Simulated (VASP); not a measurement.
Calculation: PBE GGA, VASP's PBE PAW potentials (set 64) (plane waves; VASP 6.6.1).

Input for VASP

KPOINTS:
```
kpoints
0
Gamma
 12 12 7
0 0 0
```

### POSCAR
```
Zr
1
    1.6034680000    -2.8742830000     0.0000000000
    1.6034680000     2.8742830000     0.0000000000
    0.0000000000     0.0000000000     5.0721960000
Zr
2
Direct
  0.3333330000   0.6666670000   0.2500000000
  0.6775980000   0.3442640000   0.7500000000
```

### INCAR
```
ENCUT=400
SIGMA=0.1   # width (eV)
GGA=PE   # PBE
LWAVE=F
LASPH=T   # aspherical one-centre terms
LREAL=F   # projection in real space or not
EDIFF=1E-6   # SCF stop (eV)
LMAXMIX=4   # l cut-off of mixed one-centre charges
SYSTEM=Zr
PREC=Accurate
LCHARG=F
ISMEAR=1   # Methfessel-Paxton
ISIF=2
ALGO=Normal   # blocked Davidson
NELM=100   # most electronic steps
```

POTCAR, in this order: Zr_sv (PBE.64 set). Program: vasp_std.

### Question
Estimate the energy per atom (σ→0), largest force, band gap (on the k-mesh).

### Answer

| Quantity | Result |
|---|---|
| energy per atom (σ→0) | -8.510 eV/atom |
| band gap (on the k-mesh) | none (metal, semimetal or under 0.01 eV) |
| largest force | 0.066 eV/Å |

### OSZICAR
```
...
DAV:   6    -0.171332530110E+02    0.60834E+00   -0.97774E-01  9840   0.868E+00    0.558E+00
DAV:   7    -0.170144488840E+02    0.11880E+00   -0.63695E-01 13672   0.609E+00    0.113E+00
DAV:   8    -0.170199782855E+02   -0.55294E-02   -0.39675E-02 12624   0.167E+00    0.302E-01
DAV:   9    -0.170201779399E+02   -0.19965E-03   -0.19971E-03 11640   0.467E-01    0.388E-02
DAV:  10    -0.170201293448E+02    0.48595E-04   -0.48360E-05 14208   0.457E-02    0.237E-02
DAV:  11    -0.170201285694E+02    0.77538E-06   -0.11126E-05 10800   0.414E-02    0.445E-03
DAV:  12    -0.170201285211E+02    0.48270E-07   -0.31410E-07  7816   0.441E-03
   1 F= -.17020129E+02 E0= -.17019975E+02  d E =-.461216E-03
```

The crystal is Zr in a distorted hcp structure: the cell is strained in the basal plane, which breaks the hexagonal symmetry, and atoms are displaced from their ideal sites. Neither cell nor atoms were relaxed at this level.
